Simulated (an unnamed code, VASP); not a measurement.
Two plane-wave programs on MoCS2O

INCAR

```
PREC = Accurate ; ENCUT = 520
EDIFF = 1E-6 ; ISMEAR = 0
SIGMA = 0.1 ; LREAL = F
LASPH = T ; NELM = 100
ALGO = Fast ; ISIF = 2
LWAVE = F ; LCHARG = F
LDIPOL = T ; IDIPOL = 3
DIPOL = 0.5 0.5 0.351 ; GGA = PE
IVDW = 12 ; NBANDS = 26
```

KPOINTS

```
Automatic mesh
0
Gamma
  9 9 1
```

The input POSCAR:

```
MoCS2O
1.0
    3.1348070126      0.0000000000      0.0000000000
   -1.5674035063      2.7148225088      0.0000000000
    0.0000000000      0.0000000000     21.7688988493
Mo S O C
1 2 1 1
Direct
    0.0000000000      0.0000000000      0.2576818177
    0.3333333333      0.6666666667      0.3316152507
    0.6666666667      0.3333333333      0.1837483847
    0.3333333333      0.8333333333      0.4648328296
    0.3333333333      0.8333333333      0.5176604902
```

Input for the unnamed code:

```yaml
crystal:
  lattice:
    - [3.1348070126, 0.0, 0.0]
    - [-1.5674035063, 2.7148225088, 0.0]
    - [0.0, 0.0, 21.7688988493]
  atoms:
    - { symbol: Mo, position: [0.0, 0.0, 0.2576818177] }
    - { symbol: S, position: [0.3333333333, 0.6666666667, 0.3316152507] }
    - { symbol: S, position: [0.6666666667, 0.3333333333, 0.1837483847] }
    - { symbol: O, position: [0.3333333333, 0.8333333333, 0.4648328296] }
    - { symbol: C, position: [0.3333333333, 0.8333333333, 0.5176604902] }
basis:
  ecutwfc: 420
kpoints:
  mp_grid: { grid: [9, 9, 1] }
hamiltonian:
  xc: pbe
  dispersion: d3bj
scf:
  occupations: { method: gaussian, width: 0.1 }
output:
  forces: true
  eigenvalues: true
efield:
  axis: 3
  dipole_correction: true
  ramp_width: 0.04
```

Alike in both runs: task single point; functional PBE; dispersion D3(BJ); k mesh 9 × 9 × 1; occupations gaussian, width 0.1 eV; no spin polarisation.

```csv
,VASP,unnamed code
version,VASP 6.6.1,unnamed code
potentials or method,"VASP PAW PBE potentials, release 64 (Mo_sv, S, O, C)","scalar-relativistic, plane waves, PAW"
plane-wave cutoff (eV),520,420
valence electrons in the cell,36,36
```

The unnamed code gave:

- gap on the k mesh at the Fermi level (eV): none
- rms of the force components (eV/Å): 0.627
- work function, face that differs most (eV): 5.39

Problem. Which values does VASP return?

Solution. gap on the k mesh at the Fermi level (eV): none; rms of the force components (eV/Å): 0.327; work function, face that differs most (eV): 5.30.

Atom by atom the forces differ by 0.309 eV/Å (rms over components). A gap of «none» marks a metal or a gap that the smearing closes. One of these differences is far larger than is usual between the two programs; its cause wasn't traced. The functional is the same, so the differences come from potentials, cutoffs and numerics.

Caveats: the standard files for N, O and F lose accuracy on very short bonds.

Run times:

- unnamed code: 11 s of wall time on 1 thread of an Intel Xeon Platinum 8124M (Skylake/Cascade Lake), started by `dft run input.yaml --threads 1 --pin off --max-ram 3072MiB --backend cpu --events-out ev --progress --plain --runs-dir out`.

Each time is that of a single run on a host shared with other jobs, which can slow it. A run may also have computed things that aren't shown. The unnamed code was a development build.
